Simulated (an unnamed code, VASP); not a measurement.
**Sc in two plane-wave programs**

Aim: how closely do two programs agree when they are given the same cell, functional and k mesh? The cell is taken from a series of runs on this material, whose earlier steps may have relaxed or scaled it; both programs get it as it stands.

Program: the unnamed code. Level of theory: plane waves, with VASP 6.6.1 beside it; relaxation of cell and atoms at PBEsol. Results are calculated unless marked as measured.

## (1) Set-up

It takes space group Cmcm (No. 63, orthorhombic). The conventional cell has a = 3.211 Å, b = 11.809 Å, c = 4.980 Å, α = 90.00°, β = 90.00°, γ = 90.00°. Sc has 9 Sc at 3.09 to 3.24 Å nearest. Nearest to Sc lie 11 Sc at 2.92 to 3.24 Å.

## (2) VASP: relaxation of cell and atoms, PBEsol

The relaxed volume is the usual yardstick between codes: its relative difference is about their pressure difference at one cell divided by the bulk modulus.

Lines of VASP's logs that name or quote its potential files are left out.

Contents of INCAR:

```
SYSTEM = Sc
PREC = Accurate
ENCUT = 500
EDIFF = 1E-07
NELM = 120
ISMEAR = 1
SIGMA = 0.2
LREAL = .FALSE.
ALGO = Normal
GGA = PS
NBANDS = 28
LASPH = .TRUE.
LORBIT = 11
LWAVE = .FALSE.
LCHARG = .FALSE.
ISIF = 3
IBRION = 2
NSW = 80
EDIFFG = -0.005
GGA_COMPAT = .FALSE.
NELMIN = 4
KPAR = 2
```

Contents of POSCAR:

```
Sc
1.0
    1.6054090000     -5.9046240000      0.0000000000
    1.6054090000      5.9046240000      0.0000000000
    0.0000000000      0.0000000000      4.9804210000
Sc
4
Direct
    0.6741714629      0.3258285371      0.7500000502
    0.3258285371      0.6741714629      0.2499999498
    0.9354780254      0.0645219746      0.7500000502
    0.0645219746      0.9354780254      0.2499999498
```

Contents of KPOINTS:

```
Automatic mesh
0
Gamma
14 14 8
0 0 0
```

Potentials, in the order of the species: Sc_sv (PBE family, release 64).

On the command line:

```
$ mpirun -np 2 vasp_std
```

Numbers of over 12 decimals in the logs are rounded to 6 here.

Log:

```text
[banner, memory and clock lines left out]
running    2 mpi-ranks, on    1 nodes
 distrk:  each k-point on    1 cores,    2 groups
 distr:  one band on    1 cores,    1 groups

 POSCAR found type information on POSCAR Sc
 POSCAR found :  1 types and       4 ions
|                                                                             |
|               ----> ADVICE to this user running VASP <----                  |
|                                                                             |
|     You enforced a specific xc type in the INCAR file but a different       |
|     [... a line on the potential file left out ...]
|     I HOPE YOU KNOW WHAT YOU ARE DOING!                                     |
|                                                                             |

 LDA part: xc-table for (Slater+PW92), standard interpolation
 POSCAR, INCAR and KPOINTS ok, starting setup
 FFT: planning ... GRIDC
 FFT: planning ... GRID_SOFT
 FFT: planning ... GRID
 WAVECAR not read
 entering main loop
       N       E                     dE             d eps       ncg     rms          rms(c)
DAV:   1     0.919069413129E+03    0.91907E+03   -0.19770E+04 15968   0.163E+03
DAV:   2     0.432823152101E+02   -0.87579E+03   -0.86480E+03 23248   0.776E+02
DAV:   3    -0.260980159382E+02   -0.69380E+02   -0.67338E+02 26704   0.293E+02
DAV:   4    -0.292216945638E+02   -0.31237E+01   -0.29967E+01 26648   0.535E+01
DAV:   5    -0.293157264865E+02   -0.94032E-01   -0.92882E-01 27036   0.971E+00    0.118E+01
DAV:   6    -0.266329055035E+02    0.26828E+01   -0.63138E+00 20268   0.254E+01    0.355E+00
DAV:   7    -0.262948511641E+02    0.33805E+00   -0.16747E+00 21480   0.128E+01    0.133E+00
DAV:   8    -0.262642718159E+02    0.30579E-01   -0.22926E-01 23164   0.575E+00    0.896E-01
DAV:   9    -0.262499768257E+02    0.14295E-01   -0.72369E-02 22800   0.280E+00    0.276E-01
DAV:  10    -0.262478399160E+02    0.21369E-02   -0.14074E-02 22820   0.144E+00    0.365E-02
DAV:  11    -0.262479305558E+02   -0.90640E-04   -0.97724E-04 26528   0.344E-01    0.222E-02
DAV:  12    -0.262479332522E+02   -0.26964E-05   -0.24687E-05 26456   0.679E-02    0.122E-02
DAV:  13    -0.262479329242E+02    0.32800E-06   -0.12664E-05 26800   0.329E-02    0.346E-03
DAV:  14    -0.262479328992E+02    0.24993E-07   -0.32824E-06 22800   0.229E-02    0.101E-03
DAV:  15    -0.262479327402E+02    0.15905E-06   -0.10577E-07 13664   0.475E-03    0.288E-04
DAV:  16    -0.262479327659E+02   -0.25660E-07   -0.30589E-08 11704   0.290E-03
   1 F= -.26247933E+02 E0= -.26241538E+02  d E =-.262479E+02
 curvature:   0.00 expect dE= 0.000E+00 dE for cont linesearch  0.000E+00
 trial: gam= 0.00000 g(F)=  0.548E-05 g(S)=  0.248E-05 ort = 0.000E+00 (trialstep = 0.100E+01)
 search vector abs. value=  0.796E-05
 bond charge predicted
       N       E                     dE             d eps       ncg     rms          rms(c)
DAV:   1    -0.262479518728E+02   -0.19133E-04   -0.22060E-03 24716   0.918E-01    0.321E-02
DAV:   2    -0.262479419135E+02    0.99593E-05   -0.14751E-04 22616   0.133E-01    0.108E-02
DAV:   3    -0.262479399986E+02    0.19149E-05   -0.10517E-05 26920   0.404E-02    0.525E-03
DAV:   4    -0.262479395879E+02    0.41069E-06   -0.30171E-06 22800   0.200E-02    0.339E-03
DAV:   5    -0.262479393171E+02    0.27082E-06   -0.83881E-07 18240   0.124E-02    0.960E-04
DAV:   6    -0.262479392833E+02    0.33724E-07   -0.79798E-08 11292   0.586E-03
   2 F= -.26247939E+02 E0= -.26241542E+02  d E =-.651749E-05
 trial-energy change:   -0.000007  1 .order   -0.000006   -0.000008   -0.000005
 step:   2.6946(harm=  2.6946)  dis= 0.00097  next Energy=   -26.247943 (dE=-0.107E-04)
 bond charge predicted
       N       E                     dE             d eps       ncg     rms          rms(c)
DAV:   1    -0.262479789073E+02   -0.39590E-04   -0.63299E-03 24392   0.155E+00    0.544E-02
DAV:   2    -0.262479494164E+02    0.29491E-04   -0.42398E-04 22420   0.226E-01    0.183E-02
DAV:   3    -0.262479441939E+02    0.52225E-05   -0.30812E-05 26912   0.694E-02    0.901E-03
DAV:   4    -0.262479430821E+02    0.11118E-05   -0.89833E-06 23020   0.345E-02    0.578E-03
DAV:   5    -0.262479425076E+02    0.57443E-06   -0.25710E-06 25080   0.210E-02    0.157E-03
DAV:   6    -0.262479424287E+02    0.78900E-07   -0.23894E-07 14076   0.736E-03
   3 F= -.26247942E+02 E0= -.26241539E+02  d E =-.966288E-05
 curvature:  -1.35 expect dE=-0.101E-04 dE for cont linesearch -0.215E-06
 trial: gam= 1.07872 g(F)=  0.122E-05 g(S)=  0.624E-05 ort =-0.113E-05 (trialstep = 0.746E+00)
 search vector abs. value=  0.143E-04
 reached required accuracy - stopping structural energy minimisation
```

Parts of OUTCAR (step 2):

```text
ion  position               nearest neighbor table
   1  0.674  0.326  0.750-   3 3.09   4 3.23   4 3.23   4 3.23   4 3.23   3 3.24   3 3.24
   2  0.326  0.674  0.250-   4 3.09   3 3.23   3 3.23   3 3.23   3 3.23   4 3.24   4 3.24
   3  0.935  0.065  0.750-   4 2.92   4 2.92   1 3.09   2 3.23   2 3.23   2 3.23   2 3.23   1 3.24
                             1 3.24
   4  0.065  0.935  0.250-   3 2.92   3 2.92   2 3.09   1 3.23   1 3.23   1 3.23   1 3.23   2 3.24
                             2 3.24

  LATTYP: Found a base centered orthorhombic cell.
 ALAT       =     3.2108180000
 B/A-ratio  =     3.6779562093
 C/A-ratio  =     1.5511377475

 Subroutine GETGRP returns: Found  8 space group operations
 (whereof  4 operations were pure point group operations)

The static configuration has the point symmetry C_2h.
 The point group associated with its full space group is D_2h.

 Found    285 irreducible k-points:

   k-points           NKPTS =    285   k-points in BZ     NKDIM =    285   number of bands    NBANDS=     28

   dimension x,y,z NGX =    48 NGY =   48 NGZ =   36
   dimension x,y,z NGXF=    96 NGYF=   96 NGZF=   72

   ENCUT  =  500.0 eV  36.75 Ry    6.06 a.u.  11.16 11.16  9.08*2*pi/ulx,y,z

   NELECT =      44.0000    total number of electrons

 k-points in reciprocal lattice and weights: Automatic mesh
   0.00000000  0.00000000  0.00000000       0.001
   0.07142857 -0.00000000  0.00000000       0.003
   0.14285714  0.00000000  0.00000000       0.003
   0.21428571 -0.00000000  0.00000000       0.003
   0.28571429  0.00000000  0.00000000       0.003
   0.35714286 -0.00000000  0.00000000       0.003
   0.42857143 -0.00000000  0.00000000       0.003
   0.50000000  0.00000000  0.00000000       0.001
   0.07142857  0.07142857  0.00000000       0.001
[...]
-0.42857143  0.42857143  0.50000000       0.001
   0.50000000  0.50000000  0.50000000       0.001

 average (electrostatic) potential at core
       1 -46.8159       2 -46.8159       3 -46.6253       4 -46.6253

 E-fermi :   3.7669

 k-point     1 :       0.0000    0.0000    0.0000
  band No.  band energies     occupation
    ...
     18       2.1393      2.00000
     19       2.3677      2.00000
     20       2.5994      2.00000
     21       3.5501      2.06360
     22       3.7959      0.75765
     23       4.2405     -0.00409
     24       4.3093     -0.00085
     25       4.7936     -0.00000
     26       5.3668     -0.00000
     27       5.4885     -0.00000
    ...

 k-point     2 :       0.0714   -0.0000    0.0000
  band No.  band energies     occupation
    ...
     18       2.2058      2.00000
     19       2.3459      2.00000
     20       2.7280      2.00000
     21       3.5374      2.06886
     22       3.7727      0.95072
     23       4.2576     -0.00284
     24       4.2795     -0.00174
     25       4.6593     -0.00000
     26       5.3863     -0.00000
     27       5.5400     -0.00000
    ...

 k-point     3 :       0.1429    0.0000    0.0000
  band No.  band energies     occupation
    ...
     18       2.2883      2.00000
     19       2.4721      2.00000
     20       2.9684      2.00000
     21       3.4916      2.06521
     22       3.7173      1.40533
     23       4.1943     -0.01001
     24       4.2985     -0.00111
     25       4.3570     -0.00025
     26       5.4348     -0.00000
     27       5.5707     -0.00000
    ...

  Total       -0.0096997     -0.0143668     -0.0147276      0.0000000      0.0000000      0.0000000
  in kB       -0.1644982     -0.2436477     -0.2497676      0.0000000      0.0000000      0.0000000
  external PRESSURE =      -0.2193045 kB  Pullay stress =       0.0000000 kB

  energy-cutoff  :      500.00
  volume of cell :       94.47
      direct lattice vectors                 reciprocal lattice vectors
     1.605250386 -5.906200933 -0.000000000     0.311477888 -0.084656788  0.000000000
     1.605250386  5.906200933  0.000000000     0.311477888  0.084656788 -0.000000000
     0.000000000  0.000000000  4.982259877     0.000000000 -0.000000000  0.200712132

 POSITION                                       TOTAL-FORCE (eV/Angst)
 -----------------------------------------------------------------------------------
      1.60525     -2.05727      3.73670         0.000000      0.002609      0.000000
      1.60525      2.05727      1.24556         0.000000     -0.002609      0.000000
      1.60525     -5.14307      3.73670         0.000000      0.002417     -0.000000
      1.60525      5.14307      1.24556         0.000000     -0.002417     -0.000000
 -----------------------------------------------------------------------------------
    total drift:                                0.000000      0.000463     -0.001095

  FREE ENERGIE OF THE ION-ELECTRON SYSTEM (eV)
  ---------------------------------------------------
  free  energy   TOTEN  =       -26.2479424287 eV

  energy  without entropy=      -26.2287324190  energy(sigma->0) =      -26.24153909

 reached required accuracy - stopping structural energy minimisation

 total charge
# of ion       s       p       d       tot
------------------------------------------
    1        2.273   6.113   1.002   9.388
    2        2.273   6.113   1.002   9.388
    3        2.293   6.102   1.087   9.482
    4        2.293   6.102   1.087   9.482
--------------------------------------------------
tot          9.132  24.431   4.177  37.740

[... 3 further parts left out ...]
```

CONTCAR:

```
Sc
   1.00000000000000
     1.6052503860661831   -5.9062009328605187   -0.0000000000000000
     1.6052503860661831    5.9062009328605187    0.0000000000000000
     0.0000000000000000    0.0000000000000000    4.9822598769607778
  Sc
     4
Direct
     0.6741621345878190    0.3258378654121809    0.7500000502000006
     0.3258378654121809    0.6741621345878190    0.2499999497999994
     0.9353956104338306    0.0646043895661695    0.7500000502000006
     0.0646043895661695    0.9353956104338306    0.2499999497999994
```

The PAW data sets were made with PBE, which is usual practice but a small mismatch for other functionals. The run keeps the 8 symmetry operations of its start, so it cannot find a distortion of lower symmetry.

[end of part 1 of 2]

[Lines on the potential files, build, host, timing and source positions are cut from VASP's logs without a mark.]

[Logs are printed without paths, hosts, clocks, repeated set-up lines and the standing remarks that a program may print on its own settings, such as how far it seeks lower states.]

[Hosts, paths, dates, database ids (printed as entryN), source tags and the programs' standing remarks are cut or masked in the printed files.]
